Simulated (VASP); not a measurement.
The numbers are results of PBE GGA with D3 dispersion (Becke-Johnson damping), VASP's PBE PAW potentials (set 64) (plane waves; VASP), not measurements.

A VASP calculation is set up with these files.

### KPOINTS
```
Automatic mesh
0
Gamma
4 4 1
0 0 0
```

INCAR:
```
SYSTEM=Ir slab of BN/Ir
PREC=Normal; ENCUT=450; LREAL=Auto
LASPH=.TRUE.; SYMPREC=1E-4
EDIFF=1E-5; NELM=100; NELMIN=4
ALGO=Normal; LMAXMIX=6
ISMEAR=1; SIGMA=0.1
GGA=PE; IVDW=12
IBRION=2; NSW=70; ISIF=2
EDIFFG=-0.03
LWAVE=.TRUE.; LCHARG=.FALSE.
DIPOL=0.5 0.5 0.5
LDIPOL=.TRUE.; IDIPOL=3
```

### POSCAR
```
Ir slab of BN/Ir
1
    7.5120010000     0.0000000000     0.0000000000
   -3.7560000000     6.5055830000     0.0000000000
    0.0000000000     0.0000000000    21.6510750000
Ir
28
Direct
  0.0000000000   0.0000000000   0.3464030000
  0.2380950000   0.0476190000   0.4488010000
  0.1904760000   0.2380950000   0.5511990000
  0.0000000000   0.0000000000   0.6535970000
  0.1428570000   0.4285710000   0.3464030000
  0.3809520000   0.4761900000   0.4488010000
  0.3333330000   0.6666670000   0.5511990000
  0.1428570000   0.4285710000   0.6535970000
  0.2857140000   0.8571430000   0.3464030000
  0.5238100000   0.9047620000   0.4488010000
  0.4761900000   0.0952380000   0.5511990000
  0.2857140000   0.8571430000   0.6535970000
  0.4285710000   0.2857140000   0.3464030000
  0.6666670000   0.3333330000   0.4488010000
  0.6190480000   0.5238100000   0.5511990000
  0.4285710000   0.2857140000   0.6535970000
  0.5714290000   0.7142860000   0.3464030000
  0.8095240000   0.7619050000   0.4488010000
  0.7619050000   0.9523810000   0.5511990000
  0.5714290000   0.7142860000   0.6535970000
  0.7142860000   0.1428570000   0.3464030000
  0.9523810000   0.1904760000   0.4488010000
  0.9047620000   0.3809520000   0.5511990000
  0.7142860000   0.1428570000   0.6535970000
  0.8571430000   0.5714290000   0.3464030000
  0.0952380000   0.6190480000   0.4488010000
  0.0476190000   0.8095240000   0.5511990000
  0.8571430000   0.5714290000   0.6535970000
```

POTCAR, in this order: Ir (PBE.64 set). Program: vasp_std.

### Question
What will the output report for the number of irreducible k-points (NKPTS), largest plane-wave count, number of space-group operations, FFT grid (NGX, NGY, NGZ)?

### Answer

```yaml
number of irreducible k-points (NKPTS): 4
largest_plane_wave_count: 22981
number_of_space_group_operations: 6
FFT grid (NGX, NGY, NGZ): 40 × 40 × 112
```

The cell is a thin slab with vacuum, built from Ir (fcc) and stretched in the plane to fit a BN layer, so its in-plane lattice isn't that of relaxed Ir.
